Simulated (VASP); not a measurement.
# Fe2B with PBEsol + D3(BJ): from relaxation to properties, part 2 of 7

Wanted: the relaxed cell of Fe2B and its properties. The start is a cell from a database of measured crystal structures.

VASP 6.6.1, plane waves and PAW; the level of theory is named at each step.

So far, moment of the cell, from the last line of the log (μB): step 2 (magnetic order: ferromagnetic) 7.51.

### Step 3. Magnetic order: antiferromagnetic within the cell

This step: PBEsol with D3(BJ), spin-polarised from an antiferromagnetic start; plane waves and PAW (Fe, B) (VASP 6.6.1).

Next, a pattern with opposite moments.

File INCAR:

```
SYSTEM = Fe2B
PREC = Accurate
ENCUT = 420
EDIFF = 1E-06
NELM = 100
ISMEAR = 1
SIGMA = 0.2
LREAL = .FALSE.
ALGO = Normal
GGA = PS
IVDW = 12
NBANDS = 28
ISPIN = 2
MAGMOM = 3 -3 3 -3 0 0
LASPH = .TRUE.
LMAXMIX = 4
LORBIT = 11
LWAVE = .FALSE.
LCHARG = .FALSE.
KPAR = 8
ISIF = 2
```

File POSCAR:

```
Fe2B
1.0
   -2.5545000000      2.5545000000      2.1245000000
    2.5545000000     -2.5545000000      2.1245000000
    2.5545000000      2.5545000000     -2.1245000000
Fe B
4 2
Direct
    0.6661000000      0.1661000000      0.8322000000
    0.1661000000      0.3339000000      0.5000000000
    0.3339000000      0.8339000000      0.1678000000
    0.8339000000      0.6661000000      0.5000000000
    0.2500000000      0.2500000000      0.0000000000
    0.7500000000      0.7500000000      0.0000000000
```

File KPOINTS:

```
Automatic mesh
0
Gamma
7 7 7
0 0 0
```

The projector-augmented-wave data sets are Fe and B (PBE family, release 64).

Started as:

```sh
$ mpirun -np 8 vasp_std
```

Log:

```text
[banner, memory and clock lines left out]
running    8 mpi-ranks, on    1 nodes
 distrk:  each k-point on    1 cores,    8 groups
 distr:  one band on    1 cores,    1 groups

 POSCAR found type information on POSCAR FeB
 POSCAR found :  2 types and       6 ions
 [... a notice as in an earlier step ...]

 [... a notice as in an earlier step ...]

 LDA part: xc-table for (Slater+PW92), standard interpolation
 POSCAR, INCAR and KPOINTS ok, starting setup
 FFT: planning ... GRIDC
 FFT: planning ... GRID_SOFT
 FFT: planning ... GRID
 WAVECAR not read
 entering main loop
       N       E                     dE             d eps       ncg     rms          rms(c)
DAV:   1     0.246659080888E+03    0.24666E+03   -0.13907E+04  4480   0.141E+03
DAV:   2    -0.394954240594E+02   -0.28615E+03   -0.27440E+03  4480   0.343E+02
DAV:   3    -0.604398725296E+02   -0.20944E+02   -0.19536E+02  5256   0.113E+02
DAV:   4    -0.614777435858E+02   -0.10379E+01   -0.10205E+01  6088   0.245E+01
DAV:   5    -0.614985556249E+02   -0.20812E-01   -0.20784E-01  5716   0.337E+00    0.339E+01
DAV:   6    -0.558361393117E+02    0.56624E+01   -0.10975E+02  6268   0.140E+02    0.213E+01
DAV:   7    -0.512180125319E+02    0.46181E+01   -0.24903E+01  5324   0.722E+01    0.760E+00
DAV:   8    -0.512747244971E+02   -0.56712E-01   -0.18956E+00  5336   0.106E+01    0.280E+00
DAV:   9    -0.511934416780E+02    0.81283E-01   -0.14340E-01  5700   0.499E+00    0.901E-01
DAV:  10    -0.511844627681E+02    0.89789E-02   -0.14440E-02  6112   0.102E+00    0.276E-01
DAV:  11    -0.511831643947E+02    0.12984E-02   -0.19573E-03  4736   0.537E-01    0.922E-02
DAV:  12    -0.511831655795E+02   -0.11848E-05   -0.18457E-04  5216   0.132E-01    0.458E-02
DAV:  13    -0.511831678457E+02   -0.22663E-05   -0.44618E-05  7036   0.684E-02    0.153E-02
DAV:  14    -0.511831668033E+02    0.10424E-05   -0.80166E-06  4860   0.363E-02    0.636E-03
DAV:  15    -0.511831667024E+02    0.10088E-06   -0.93062E-07  2468   0.735E-03
   1 F= -.52944748E+02 E0= -.52947596E+02  d E =0.854211E-02  mag=    -0.0000
```

The job ended after 10 s (8 MPI ranks of Intel Xeon 6975P-C (Granite Rapids), shared host; peak memory 1.8 GiB; 76 s of CPU time).

From OUTCAR (step 3):

```text
 Found     40 irreducible k-points:

   k-points           NKPTS =     40   k-points in BZ     NKDIM =     40   number of bands    NBANDS=     28

   NELECT =      38.0000    total number of electrons

 E-fermi :   6.8377

 spin component 1
 k-point     1 :       0.0000    0.0000    0.0000
  band No.  band energies     occupation
    ...
     15       5.9310      1.00000
     16       6.0211      1.00000
     17       6.1076      1.00000
     18       6.2476      1.00012
     19       6.4889      1.01668
     20       7.0481     -0.02972
     21       7.3114     -0.00204
     22       8.3736     -0.00000
     23       8.7501     -0.00000
     24       9.2899     -0.00000
    ...

 k-point     2 :       0.1429    0.0000    0.0000
  band No.  band energies     occupation
    ...
     15       5.8550      1.00000
     16       5.9430      1.00000
     17       5.9943      1.00000
     18       6.4697      1.01295
     19       6.6464      1.02002
     20       6.9862      0.02616
     21       7.2145     -0.01141
     22       8.0450     -0.00000
     23       8.4754     -0.00000
     24       8.9312     -0.00000
    ...

 k-point     3 :       0.2857    0.0000    0.0000
  band No.  band energies     occupation
    ...
     14       5.0559      1.00000
     15       5.6053      1.00000
     16       5.9767      1.00000
     17       6.0477      1.00000
     18       6.4749      1.01390
     19       6.8573      0.41732
     20       7.0174     -0.01114
     21       7.0788     -0.03540
     22       7.3495     -0.00089
     23       8.1452     -0.00000
    ...

 k-point     4 :       0.4286    0.0000    0.0000
  band No.  band energies     occupation
    ...
     15       5.6223      1.00000
     16       5.9498      1.00000
     17       6.2496      1.00013
     18       6.4239      1.00636
     19       6.5495      1.03018
     20       6.8406      0.48776
     21       7.1603     -0.02246
     22       7.3914     -0.00032
     23       7.8674     -0.00000
     24       8.1300     -0.00000
    ...

 Edisp (eV)   -1.76158

  Total      -7.63167    -7.63167    -8.55285     0.00000    -0.00000    -0.00000
  in kB    -220.49634  -220.49634  -247.11143     0.00000    -0.00000    -0.00000
  external pressure =     -229.37 kB  Pullay stress =        0.00 kB

 POSITION                                       TOTAL-FORCE (eV/Angst)
 -----------------------------------------------------------------------------------
      0.84860      3.40310      0.00000         0.158579      0.158579      0.000000
      1.70590      0.84860      0.00000        -0.158579      0.158579      0.000000
      1.70590     -0.84860      2.12450        -0.158579     -0.158579     -0.000000
      0.84860      1.70590      2.12450         0.158579     -0.158579      0.000000
      0.00000      0.00000      1.06225         0.000000      0.000000      0.000000
      0.00000      0.00000      3.18675         0.000000      0.000000      0.000000
 -----------------------------------------------------------------------------------
    total drift:                                0.000000      0.000000      0.000000

  FREE ENERGIE OF THE ION-ELECTRON SYSTEM (eV)
  ---------------------------------------------------
  free  energy   TOTEN  =       -52.9447482084 eV

  energy  without entropy=      -52.9532903149  energy(sigma->0) =      -52.94759558

 total charge
# of ion       s       p       d       tot
------------------------------------------
    1        0.465   0.636   6.329   7.431
    2        0.465   0.636   6.329   7.431
    3        0.465   0.636   6.329   7.431
    4        0.465   0.636   6.329   7.431
    5        0.673   1.112   0.000   1.785
    6        0.673   1.112   0.000   1.785
--------------------------------------------------
tot          3.208   4.770  25.316  33.293

 magnetization (x)
# of ion       s       p       d       tot
------------------------------------------
    1        0.006   0.018   1.597   1.620
    2       -0.006  -0.018  -1.597  -1.620
    3        0.006   0.018   1.597   1.620
    4       -0.006  -0.018  -1.597  -1.620
    5        0.000   0.000   0.000   0.000
    6        0.000   0.000   0.000   0.000
--------------------------------------------------
tot          0.000   0.000   0.000   0.000

[... 8 parts as in an earlier step ...]

[... 6 further parts left out ...]
```

At this level the cell is under a tension of 22.9 GPa, so at these settings it is away from equilibrium.

This step gave:

```
electronic steps        : 15
bands                   : 28
free energy (TOTEN)     : -52.9447 eV
energy at zero smearing : -52.9476 eV
Fermi energy            : 6.838 eV
pressure                : -22.94 GPa
```

Spin moment in the PAW sphere by atom:

```tsv
atom	spin moment in the PAW sphere (μB)
Fe1	1.62
Fe2	-1.62
Fe3	1.62
Fe4	-1.62
B5	0.00
B6	0.00
```

Force by atom:

```tsv
atom	x (eV/Å)	y (eV/Å)	z (eV/Å)	size
Fe1	0.159	0.159	0.000	0.224
Fe2	-0.159	0.159	0.000	0.224
Fe3	-0.159	-0.159	0.000	0.224
Fe4	0.159	-0.159	0.000	0.224
B5	0.000	0.000	0.000	0.000
B6	0.000	0.000	0.000	0.000
```

The energy lies +106.6 meV an atom from the first pattern. The run ends antiferromagnetic with a largest moment of 1.62 μB, and the mesh shows no gap.

### Step 4. Magnetic order: antiferromagnetic, q = (0, 0, 1/2)

System of this step: Fe2B. It takes space group I4/mcm (No. 140, tetragonal). Conventional cell: a = 5.109 Å, b = 5.109 Å, c = 4.249 Å, α = 90.00°, β = 90.00°, γ = 90.00°. Nearest to Fe lie 4 B at 2.18 Å and 1 Fe at 2.40 Å. Fe has 4 B at 2.18 Å and 1 Fe at 2.40 Å nearest. Nearest to B lie 2 B at 2.12 Å and 8 Fe at 2.18 Å. Farther neighbours are not listed.

Next, a pattern with opposite moments, which needs a doubled cell; q is given in the reciprocal vectors of the primitive cell.

INCAR, as its differences from that of step 3:

```diff
@@ -11,5 +11,5 @@
 IVDW = 12
-NBANDS = 28
+NBANDS = 56
 ISPIN = 2
-MAGMOM = 3 -3 3 -3 0 0
+MAGMOM = 3 -3 3 -3 3 -3 3 -3 0 0 0 0
 LASPH = .TRUE.
```

File POSCAR:

```
Fe2B
1.0
   -2.5545000000      2.5545000000      2.1245000000
    2.5545000000     -2.5545000000      2.1245000000
    5.1090000000      5.1090000000     -4.2490000000
Fe B
8 4
Direct
    0.6661000000      0.1661000000      0.4161000000
    0.6661000000      0.1661000000      0.9161000000
    0.1661000000      0.3339000000      0.2500000000
    0.1661000000      0.3339000000      0.7500000000
    0.3339000000      0.8339000000      0.0839000000
    0.3339000000      0.8339000000      0.5839000000
    0.8339000000      0.6661000000      0.2500000000
    0.8339000000      0.6661000000      0.7500000000
    0.2500000000      0.2500000000      0.0000000000
    0.2500000000      0.2500000000      0.5000000000
    0.7500000000      0.7500000000      0.0000000000
    0.7500000000      0.7500000000      0.5000000000
```

KPOINTS is that of step 3.

Started as:

```sh
$ mpirun -np 8 vasp_std
```

Log:

```text
[banner, memory and clock lines left out]
running    8 mpi-ranks, on    1 nodes
 distrk:  each k-point on    1 cores,    8 groups
 distr:  one band on    1 cores,    1 groups

 POSCAR found type information on POSCAR FeB
 POSCAR found :  2 types and      12 ions
 [... a notice as in an earlier step ...]

 [... a notice as in an earlier step ...]

 LDA part: xc-table for (Slater+PW92), standard interpolation
 POSCAR, INCAR and KPOINTS ok, starting setup
 FFT: planning ... GRIDC
 FFT: planning ... GRID_SOFT
 FFT: planning ... GRID
 WAVECAR not read
 entering main loop
       N       E                     dE             d eps       ncg     rms          rms(c)
DAV:   1     0.581943770486E+03    0.58194E+03   -0.26555E+04 14336   0.143E+03
DAV:   2    -0.545830545290E+02   -0.63653E+03   -0.60309E+03 14336   0.365E+02
DAV:   3    -0.118902979600E+03   -0.64320E+02   -0.57239E+02 16080   0.143E+02
DAV:   4    -0.122786504644E+03   -0.38835E+01   -0.37968E+01 20584   0.349E+01
DAV:   5    -0.122865045417E+03   -0.78541E-01   -0.78416E-01 19688   0.567E+00    0.477E+01
DAV:   6    -0.112967259238E+03    0.98978E+01   -0.21495E+02 19472   0.142E+02    0.398E+01
DAV:   7    -0.126333336278E+03   -0.13366E+02   -0.11014E+02 18160   0.174E+02    0.704E+01
DAV:   8    -0.102417950082E+03    0.23915E+02   -0.66427E+01 18240   0.112E+02    0.109E+01
DAV:   9    -0.103107636967E+03   -0.68969E+00   -0.66753E+00 15752   0.228E+01    0.689E+00
DAV:  10    -0.102837537011E+03    0.27010E+00   -0.95321E-01 18584   0.125E+01    0.305E+00
DAV:  11    -0.102810640563E+03    0.26896E-01   -0.19689E-01 17728   0.402E+00    0.163E+00
DAV:  12    -0.102812414492E+03   -0.17739E-02   -0.28827E-02 18808   0.128E+00    0.116E+00
DAV:  13    -0.102812218383E+03    0.19611E-03   -0.31061E-02 20040   0.227E+00    0.704E-01
DAV:  14    -0.102816731179E+03   -0.45128E-02   -0.16492E-02 22424   0.107E+00    0.537E-01
DAV:  15    -0.102817815669E+03   -0.10845E-02   -0.34007E-03 20688   0.424E-01    0.419E-01
DAV:  16    -0.102820978558E+03   -0.31629E-02   -0.20716E-02 26992   0.146E+00    0.316E-01
DAV:  17    -0.102821496381E+03   -0.51782E-03   -0.34389E-02 25264   0.214E+00    0.197E-01
DAV:  18    -0.102822128212E+03   -0.63183E-03   -0.41463E-03 21576   0.689E-01    0.896E-02
DAV:  19    -0.102822071176E+03    0.57036E-04   -0.61733E-04 16816   0.305E-01    0.723E-02
DAV:  20    -0.102822125717E+03   -0.54541E-04   -0.58564E-04 19952   0.321E-01    0.224E-02
DAV:  21    -0.102822133830E+03   -0.81127E-05   -0.42978E-05 17640   0.464E-02    0.148E-02
DAV:  22    -0.102822134020E+03   -0.19004E-06   -0.50727E-06 12816   0.233E-02
   1 F= -.10634530E+03 E0= -.10634559E+03  d E =0.879949E-03  mag=    -0.0000
```

Elapsed: 86 s, on 8 MPI ranks; peak memory 4.4 GiB.

From OUTCAR (step 4):

```text
  LATTYP: Found a base centered orthorhombic cell.
 ALAT       =     4.2490000000
 B/A-ratio  =     1.7004511862
 C/A-ratio  =     1.7004511862

 Subroutine GETGRP returns: Found  8 space group operations
 (whereof  4 operations were pure point group operations)

The static configuration has the point symmetry C_2h.
 The point group associated with its full space group is D_2h.

 Found     64 irreducible k-points:

   k-points           NKPTS =     64   k-points in BZ     NKDIM =     64   number of bands    NBANDS=     56

   dimension x,y,z NGX =    28 NGY =   28 NGZ =   56
   dimension x,y,z NGXF=    56 NGYF=   56 NGZF=  112

   ENCUT  =  420.0 eV  30.87 Ry    5.56 a.u.   7.00  7.00 14.01*2*pi/ulx,y,z

   NELECT =      76.0000    total number of electrons

 E-fermi :   6.7884

 spin component 1
 k-point     1 :       0.0000    0.0000    0.0000
  band No.  band energies     occupation
    ...
     33       6.4406      1.01689
     34       6.4419      1.01717
     35       6.4860      1.02713
     36       6.5486      1.03535
     37       6.5721      1.03165
     38       6.8615      0.21218
     39       6.9002      0.09909
     40       7.0418     -0.03520
     41       7.1793     -0.00923
     42       7.3213     -0.00054
    ...

 k-point     2 :       0.1429    0.0000    0.0000
  band No.  band energies     occupation
    ...
     33       6.3295      1.00276
     34       6.3737      1.00626
     35       6.4655      1.02240
     36       6.5874      1.02561
     37       6.6502      0.95655
     38       6.7984      0.45740
     39       6.8800      0.15382
     40       6.9221      0.05146
     41       7.1557     -0.01306
     42       7.2199     -0.00464
    ...

 k-point     3 :       0.2857    0.0000    0.0000
  band No.  band energies     occupation
    ...
     34       6.2605      1.00061
     35       6.3981      1.00932
     36       6.4767      1.02501
     37       6.5734      1.03124
     38       6.7795      0.53761
     39       6.8424      0.28033
     40       6.8920      0.11996
     41       7.0984     -0.02537
     42       7.2439     -0.00295
     43       7.5487     -0.00000
    ...

 k-point     4 :       0.4286    0.0000    0.0000
  band No.  band energies     occupation
    ...
     34       6.2485      1.00045
     35       6.2642      1.00066
     36       6.3520      1.00426
     37       6.4686      1.02313
     38       6.7604      0.61705
     39       6.9279      0.04093
     40       7.0257     -0.03522
     41       7.0516     -0.03432
     42       7.2461     -0.00282
     43       7.2985     -0.00092
    ...

 Edisp (eV)   -3.52316

  Total     -16.59573   -16.59573   -15.32787    -1.80591     0.00000     0.00000
  in kB    -239.74434  -239.74434  -221.42860   -26.08847     0.00000     0.00000
  external pressure =     -233.64 kB  Pullay stress =        0.00 kB

  energy-cutoff  :      420.00
  volume of cell :      110.91
      direct lattice vectors                 reciprocal lattice vectors
    -2.554500000  2.554500000  2.124500000     0.000000000  0.195733020  0.235349494
     2.554500000 -2.554500000  2.124500000     0.195733020  0.000000000  0.235349494
     5.109000000  5.109000000 -4.249000000     0.097866510  0.097866510  0.000000000

 POSITION                                       TOTAL-FORCE (eV/Angst)
 -----------------------------------------------------------------------------------
      0.84860      3.40310      0.00000        -0.197173     -0.197173     -0.000000
      3.40310      5.95760     -2.12450        -0.197173     -0.197173     -0.000000
      1.70590      0.84860      0.00000         0.148762     -0.148762      0.000000
      4.26040      3.40310     -2.12450         0.148762     -0.148762      0.000000
      1.70590     -0.84860      2.12450         0.197173      0.197173      0.000000
      4.26040      1.70590     -0.00000         0.197173      0.197173     -0.000000
      0.84860      1.70590      2.12450        -0.148762      0.148762     -0.000000
      3.40310      4.26040      0.00000        -0.148762      0.148762      0.000000
      0.00000      0.00000      1.06225        -0.000000      0.000000     -0.000000
      2.55450      2.55450     -1.06225        -0.000000      0.000000     -0.000000
      0.00000      0.00000      3.18675         0.000000      0.000000     -0.000000
      2.55450      2.55450      1.06225         0.000000      0.000000     -0.000000
 -----------------------------------------------------------------------------------
    total drift:                                0.000000      0.000000     -0.000000

  FREE ENERGIE OF THE ION-ELECTRON SYSTEM (eV)
  ---------------------------------------------------
  free  energy   TOTEN  =      -106.3452970320 eV

  energy  without entropy=     -106.3461769812  energy(sigma->0) =     -106.34559035

 total charge
# of ion       s       p       d       tot
------------------------------------------
    1        0.465   0.635   6.330   7.430
    2        0.465   0.635   6.330   7.430
    3        0.462   0.635   6.331   7.427
    4        0.462   0.635   6.331   7.427
    5        0.465   0.635   6.330   7.430
    6        0.465   0.635   6.330   7.430
    7        0.462   0.635   6.331   7.427
    8        0.462   0.635   6.331   7.427
    9        0.671   1.111   0.000   1.782
   10        0.671   1.111   0.000   1.782
   11        0.671   1.111   0.000   1.782
   12        0.671   1.111   0.000   1.782
--------------------------------------------------
tot          6.390   9.524  50.645  66.559

 magnetization (x)
# of ion       s       p       d       tot
------------------------------------------
    1        0.006  -0.003   1.494   1.497
    2       -0.006   0.003  -1.494  -1.497
    3        0.003  -0.011   1.859   1.851
    4       -0.003   0.011  -1.859  -1.851
    5        0.006  -0.003   1.494   1.497
    6       -0.006   0.003  -1.494  -1.497
    7        0.003  -0.011   1.859   1.851
    8       -0.003   0.011  -1.859  -1.851
    9        0.000   0.000   0.000   0.000
   10        0.000   0.000   0.000   0.000
   11        0.000   0.000   0.000   0.000
   12        0.000   0.000   0.000   0.000
--------------------------------------------------
tot          0.000   0.000   0.000   0.000

[... 6 further parts left out ...]
```

At this level the cell is under a tension of 23.4 GPa, so at these settings it is away from equilibrium.

Numbers from this step:

* electronic steps: 22
* electrons: 76
* bands: 56
* irreducible k points: 64
* symmetry operations: 8
* free energy (TOTEN): -106.3453 eV
* energy at zero smearing: -106.3456 eV
* Fermi energy: 6.788 eV
* pressure: -23.36 GPa

Spin moment in the PAW sphere by atom:

```tsv
atom	spin moment in the PAW sphere (μB)
Fe1	1.50
Fe2	-1.50
Fe3	1.85
Fe4	-1.85
Fe5	1.50
Fe6	-1.50
Fe7	1.85
Fe8	-1.85
B9	0.00
B10	0.00
B11	0.00
B12	0.00
```

Force by atom:

```tsv
atom	x (eV/Å)	y (eV/Å)	z (eV/Å)	size
Fe1	-0.197	-0.197	0.000	0.279
Fe2	-0.197	-0.197	0.000	0.279
Fe3	0.149	-0.149	0.000	0.210
Fe4	0.149	-0.149	0.000	0.210
Fe5	0.197	0.197	0.000	0.279
Fe6	0.197	0.197	0.000	0.279
Fe7	-0.149	0.149	0.000	0.210
Fe8	-0.149	0.149	0.000	0.210
B9	0.000	0.000	0.000	0.000
B10	0.000	0.000	0.000	0.000
B11	0.000	0.000	0.000	0.000
B12	0.000	0.000	0.000	0.000
```

The energy lies +69.1 meV an atom from the first pattern. The run ends antiferromagnetic with a largest moment of 1.85 μB, and the mesh shows no gap.

[end of part 2 of 7]

[Lines on the potential files, build, host, timing and source positions are cut from VASP's logs without a mark.]

[Logs are printed without paths, hosts, clocks, repeated set-up lines and the standing remarks that a program may print on its own settings, such as how far it seeks lower states.]

[Hosts, paths, dates, database ids (printed as entryN), source tags and the programs' standing remarks are cut or masked in the printed files.]

[A measured line is paired with the nearest computed mode of its activity, which favours agreement.]

[In band tables of VASP the shares of atoms and orbitals are scaled to a sum of 1 inside the atoms' spheres.]
